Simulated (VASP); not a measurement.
Calculation: PBEsol GGA, VASP's PBE PAW potentials (set 64) (plane waves; VASP 6.6.1).

Gaps are without spin-orbit coupling.

* **volume per atom**: 11.86 Å³/atom
* **band gap (over mesh and band path)**: 1.69 eV
* **smallest direct gap (over mesh and band path)**: 1.69 eV

Problem. Which relaxed crystal gives these values?
A. Al2CdS4, I-4 (82)
B. MgZnO2, P3m1 (156)
C. GeSe2, I-42d (122)
D. HfO2, Fm-3m (225)

Solution. B, MgZnO2, P3m1 (156)
